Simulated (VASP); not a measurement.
A cell of K₂S (antifluorite) near equilibrium:

```xyz
3
Lattice="0.0000 3.7297 3.7297 3.7297 0.0000 3.7297 3.7297 3.7297 0.0000" Properties=species:S:1:pos:R:3 pbc="T T T"
K      1.8649     1.8649     1.8649
K      5.5946     5.5946     5.5946
S      3.7297     3.7297     0.0000
```

Method: PBE GGA, VASP's PBE PAW potentials (set 64) (plane waves; VASP).

| run | ΔE (meV/atom) | σxx | σyy | σzz | largest shear component, with its sign (GPa) | gap (eV) |
|---|---|---|---|---|---|---|
| as it is | 0.0 | 0.05 | 0.05 | 0.05 | 0.00 | 2.32 |
| after one change | 0.0 | 0.00 | 0.00 | -0.12 | 0.00 | 2.31 |
Stress is in GPa, positive when the cell is compressed; gaps are those on the k-mesh, and 0.00 means metallic.

Question: What was changed between the two runs?
(A) isotropic strain of +4.0 %
(B) biaxial strain of -1.5 % in the xz plane
(C) isotropic strain of +2.0 %
(D) uniaxial strain of +0.5 % along z

Answer: D, uniaxial strain of +0.5 % along z

The compound is K2S in the antifluorite structure.
